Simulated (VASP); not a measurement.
```yaml
crystal:
  lattice:
    - [0.00000, 2.60240, 2.60240]
    - [2.60240, 0.00000, 2.60240]
    - [2.60240, 2.60240, 0.00000]
  atoms:
    - { symbol: Sr, position: [0.00000, 0.00000, 0.00000] }
    - { symbol: O, position: [0.52882, 0.47118, 0.47118] }
```

Level of theory: PBE GGA, VASP's PBE PAW potentials (set 64) (plane waves; VASP). Numerical set-up: 600 eV cut-off, 8×8×8 Γ-centred mesh, Gaussian smearing of 0.050 eV, potentials Sr_sv O.

Q: Which forces act on the atoms, in eV/Å?

A: 
```csv
atom,Fx,Fy,Fz
Sr1,-0.329,0.000,0.000
O2,0.329,0.000,0.000
```

Q: Give the stress tensor in GPa (positive for a compressed cell).

A: 
```
 1.96   0.00   0.00
 0.00  -0.24   0.00
 0.00   0.00  -0.24
```
The pressure is its mean diagonal, 0.50 GPa.

The compound is SrO in the rock salt structure. This cell was strained or had an atom moved on purpose.
